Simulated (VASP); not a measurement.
Method: PBE GGA, VASP's PBE PAW potentials (set 64) (plane waves; VASP).

VASP input:

### INCAR
```
# general
SYSTEM = Na
PREC   = Accurate
ENCUT  = 520
LREAL  = .False.
LASPH  = .True.

# electronic loop
EDIFF  = 1E-7
NELM   = 100
ALGO   = Normal

# smearing
ISMEAR = -5

# functional
GGA    = PE

# ions
ISIF   = 2

# output
LWAVE  = .False.
LCHARG = .True.
LORBIT = 11
NEDOS  = 601
```

File POSCAR:
```
Na
1
   -2.0969974776     2.0969974776     2.0969974776
    2.0969974776    -2.0969974776     2.0969974776
    2.0969974776     2.0969974776    -2.0969974776
Na
1
Direct
  0.0000000000   0.0000000000   0.0000000000
```

**KPOINTS**
```
Automatic mesh
0
Gamma
14 14 14
0 0 0
```

POTCAR, in this order: Na_pv (PBE.64 set). Program: vasp_std.

The resulting files:

OSZICAR:
```
       N       E                     dE             d eps       ncg     rms          rms(c)
DAV:   1     0.202864680282E+02    0.20286E+02   -0.38917E+03  1463   0.826E+02
DAV:   2    -0.902609897410E+00   -0.21189E+02   -0.21187E+02  1526   0.139E+02
DAV:   3    -0.130837657428E+01   -0.40577E+00   -0.40577E+00  1904   0.273E+01
DAV:   4    -0.131165497871E+01   -0.32784E-02   -0.32785E-02  1792   0.218E+00
DAV:   5    -0.131170252347E+01   -0.47545E-04   -0.47546E-04  1890   0.227E-01    0.205E-01
DAV:   6    -0.131129949111E+01    0.40303E-03   -0.54728E-04  1680   0.374E-01    0.137E-01
DAV:   7    -0.131102125614E+01    0.27823E-03   -0.11146E-03  1638   0.449E-01    0.160E-02
DAV:   8    -0.131101411161E+01    0.71445E-05   -0.48090E-05  1855   0.157E-01    0.219E-03
DAV:   9    -0.131101430103E+01   -0.18942E-06   -0.19594E-07  1603   0.592E-03    0.999E-04
DAV:  10    -0.131101424748E+01    0.53552E-07   -0.59484E-08  1561   0.338E-03
   1 F= -.13110142E+01 E0= -.13110142E+01  d E =0.000000E+00
```

OUTCAR:
```
------------------------ aborting loop because EDIFF is reached ----------------------------------------
  FORCE on cell =-STRESS in cart. coord.  units (eV):
  Direction    XX          YY          ZZ          XY          YZ          ZX
  --------------------------------------------------------------------------------------
  Total        0.0027171      0.0027171      0.0027171      0.0000000      0.0000000      0.0000000
  in kB        0.1180202      0.1180202      0.1180202      0.0000000      0.0000000      0.0000000
  external PRESSURE =       0.1180202 kB  Pullay stress =       0.0000000 kB
  volume of cell :       36.89
      direct lattice vectors                 reciprocal lattice vectors
    -2.096997478  2.096997478  2.096997478     0.000000000  0.238436148  0.238436148
     2.096997478 -2.096997478  2.096997478     0.238436148  0.000000000  0.238436148
     2.096997478  2.096997478 -2.096997478     0.238436148  0.238436148  0.000000000
 POSITION                                       TOTAL-FORCE (eV/Angst)
 -----------------------------------------------------------------------------------
      0.00000      0.00000      0.00000         0.000000      0.000000     -0.000000
 -----------------------------------------------------------------------------------
    total drift:                               -0.000000     -0.000000     -0.000000
  FREE ENERGIE OF THE ION-ELECTRON SYSTEM (eV)
  ---------------------------------------------------
  free  energy   TOTEN  =        -1.3110142475 eV

  energy  without entropy=       -1.3110142475  energy(sigma->0) =       -1.31101425

 total charge

# of ion       s       p       d       tot
------------------------------------------
    1        0.099   5.964   0.000   6.062
```
(Selected blocks of OUTCAR.)

OUTCAR:
```
 val. band max:        0.2924005750   @ k =  -0.3571   0.4286   0.1429

 cond. band min:       0.3734794557   @ k =   0.3571   0.0714   0.0714


 Fermi energy:         0.3824557711

 k-point     1 :       0.0000    0.0000    0.0000
  band No.  band energies     occupation
      1     -24.5540      2.00000
      2     -24.5540      2.00000
      3     -24.5540      2.00000
      4      -2.9452      2.00000
      5      12.1087      0.00000
      6      12.1087      0.00000
      7      12.1087      0.00000

 k-point     2 :       0.0714    0.0000    0.0000
  band No.  band energies     occupation
      1     -24.5558      2.00000
      2     -24.5546      2.00000
      3     -24.5540      2.00000
      4      -2.8549      2.00000
      5      10.9148      0.00000
      6      11.5282      0.00000
      7      11.7584      0.00000

 k-point     3 :       0.1429    0.0000    0.0000
  band No.  band energies     occupation
      1     -24.5608      2.00000
      2     -24.5563      2.00000
      3     -24.5539      2.00000
      4      -2.5850      2.00000
      5       9.0387      0.00000
      6      10.6757      0.00000
      7      11.1473      0.00000

 k-point     4 :       0.2143    0.0000    0.0000
  band No.  band energies     occupation
      1     -24.5681      2.00000
      2     -24.5587      2.00000
      3     -24.5539      2.00000
      4      -2.1384      2.00000
      5       7.2334      0.00000
      6       9.9299      0.00000
      7      10.5816      0.00000

 k-point     5 :       0.2857    0.0000    0.0000
  band No.  band energies     occupation
      1     -24.5762      2.00000
      2     -24.5615      2.00000
      3     -24.5539      2.00000
      4      -1.5196      2.00000
      5       5.5528      0.00000
      6       9.3385      0.00000
      7      10.1267      0.00000

 k-point     6 :       0.3571    0.0000    0.0000
  band No.  band energies     occupation
      1     -24.5834      2.00000
...
```

For a metal the tetrahedron method with Blöchl corrections gives inexact stress and forces.

The compound is Na in the bcc structure. It was relaxed first.
